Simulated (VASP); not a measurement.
Output of a VASP run:

**OSZICAR**
```
       N       E                     dE             d eps       ncg     rms          rms(c)
DAV:   1     0.162866945764E+03    0.16287E+03   -0.10250E+04  1720   0.140E+03
DAV:   2    -0.607557624972E+01   -0.16894E+03   -0.16585E+03  1883   0.371E+02
DAV:   3    -0.185369106938E+02   -0.12461E+02   -0.12361E+02  2850   0.915E+01
DAV:   4    -0.190272003128E+02   -0.49029E+00   -0.49025E+00  1958   0.150E+01
DAV:   5    -0.190425701382E+02   -0.15370E-01   -0.15370E-01  2436   0.237E+00    0.140E+01
DAV:   6    -0.174821373401E+02    0.15604E+01   -0.13619E+01  2220   0.374E+01    0.750E+00
DAV:   7    -0.170688032206E+02    0.41333E+00   -0.75031E+00  2043   0.213E+01    0.434E+00
DAV:   8    -0.168635921431E+02    0.20521E+00   -0.10001E+00  2071   0.980E+00    0.112E+00
DAV:   9    -0.168614337603E+02    0.21584E-02   -0.37087E-02  1943   0.217E+00    0.377E-01
DAV:  10    -0.168613187687E+02    0.11499E-03   -0.38048E-03  2155   0.612E-01    0.117E-01
DAV:  11    -0.168612491085E+02    0.69660E-04   -0.66991E-04  2061   0.188E-01    0.303E-02
DAV:  12    -0.168612509453E+02   -0.18368E-05   -0.38932E-05  1845   0.825E-02    0.129E-02
DAV:  13    -0.168612502241E+02    0.72122E-06   -0.49169E-06  1760   0.226E-02
   1 F= -.16861250E+02 E0= -.16861298E+02  d E =-.168613E+02
       N       E                     dE             d eps       ncg     rms          rms(c)
DAV:   1    -0.168797908433E+02   -0.18540E-01   -0.45701E-01  1722   0.852E+00    0.110E+00
DAV:   2    -0.168609522604E+02    0.18839E-01   -0.65013E-02  1784   0.285E+00    0.307E-01
DAV:   3    -0.168601869900E+02    0.76527E-03   -0.12207E-02  2346   0.971E-01    0.138E-01
DAV:   4    -0.168601862513E+02    0.73863E-06   -0.13893E-03  2065   0.353E-01    0.903E-02
DAV:   5    -0.168604206809E+02   -0.23443E-03   -0.44492E-04  2790   0.131E-01    0.471E-02
DAV:   6    -0.168605933319E+02   -0.17265E-03   -0.37738E-04  2164   0.119E-01    0.395E-02
DAV:   7    -0.168605989181E+02   -0.55862E-05   -0.76176E-05  2493   0.818E-02    0.122E-02
DAV:   8    -0.168605992679E+02   -0.34971E-06   -0.63315E-06  2108   0.282E-02
   2 F= -.16860599E+02 E0= -.16860680E+02  d E =0.650956E-03
       N       E                     dE             d eps       ncg     rms          rms(c)
DAV:   1    -0.168711855729E+02   -0.10587E-01   -0.23138E-01  1729   0.610E+00    0.786E-01
DAV:   2    -0.168614805770E+02    0.97050E-02   -0.34636E-02  1791   0.209E+00    0.207E-01
DAV:   3    -0.168611108578E+02    0.36972E-03   -0.49498E-03  2371   0.576E-01    0.828E-02
DAV:   4    -0.168612369200E+02   -0.12606E-03   -0.57138E-04  2452   0.209E-01    0.455E-02
DAV:   5    -0.168612931558E+02   -0.56236E-04   -0.13883E-04  2243   0.809E-02    0.368E-02
DAV:   6    -0.168613715558E+02   -0.78400E-04   -0.18676E-04  2394   0.857E-02    0.273E-02
DAV:   7    -0.168613682551E+02    0.33007E-05   -0.42723E-05  2157   0.688E-02    0.415E-03
DAV:   8    -0.168613680774E+02    0.17764E-06   -0.14076E-06  1273   0.125E-02
   3 F= -.16861368E+02 E0= -.16861425E+02  d E =-.117853E-03
```

**OUTCAR**
```
------------------------ aborting loop because EDIFF is reached ----------------------------------------
  FORCE on cell =-STRESS in cart. coord.  units (eV):
  Direction    XX          YY          ZZ          XY          YZ          ZX
  --------------------------------------------------------------------------------------
  Total        0.0047844      0.0047844      0.0047844      0.0000000      0.0000000     -0.0000000
  in kB        0.2483915      0.2483915      0.2483915      0.0000000      0.0000000     -0.0000000
  external PRESSURE =       0.2483915 kB  Pullay stress =       0.0000000 kB
  volume of cell :       30.86
      direct lattice vectors                 reciprocal lattice vectors
     3.136653269 -0.000000000  0.000000000     0.318811139  0.000000000 -0.000000000
    -0.000000000  3.136653269 -0.000000000     0.000000000  0.318811139 -0.000000000
     0.000000000  0.000000000  3.136653269    -0.000000000  0.000000000  0.318811139
  FREE ENERGIE OF THE ION-ELECTRON SYSTEM (eV)
  ---------------------------------------------------
  free  energy   TOTEN  =       -16.8613680774 eV

  energy  without entropy=      -16.8615396305  energy(sigma->0) =      -16.86142526

 reached required accuracy - stopping structural energy minimisation
```
(Selected blocks of OUTCAR.)

File POSCAR:
```
TiPt
1
    3.1392804031    -0.0000000000    -0.0000000000
    0.0000000000     3.1392804031     0.0000000000
   -0.0000000000     0.0000000000     3.1392804031
Ti Pt
1 1
Direct
  0.5000000000   0.5000000000   0.5000000000
  0.0000000000   0.0000000000   0.0000000000
```

### Question
Write an INCAR and KPOINTS that could have produced this output.

### Answer
Several could match; the one computed here: the input of the run itself, PBEsol GGA, plane waves, VASP's PBE PAW potentials (set 64).

### INCAR
```
SYSTEM = TiPt
PREC = Accurate
ENCUT = 400
EDIFF = 1E-6
NELM = 100
ALGO = Normal
LREAL = .FALSE.
LASPH = .TRUE.
ISMEAR = 1
SIGMA = 0.1
GGA = PS
LMAXMIX = 6
LWAVE = .FALSE.
LCHARG = .FALSE.
IBRION = 2
ISIF = 3
NSW = 60
EDIFFG = -0.01
```

KPOINTS:
```
Automatic mesh
0
Gamma
11 11 11
0 0 0
```

POTCAR, in this order: Ti_sv Pt (PBE.64 set). Program: vasp_std.

The structure comes from a computed database's TiPt entry (Pm-3m); how it stands against other phases isn't given here. This run relaxes it. Symmetry was kept, so distortions that lower it aren't found. The start is the result of an earlier pass.
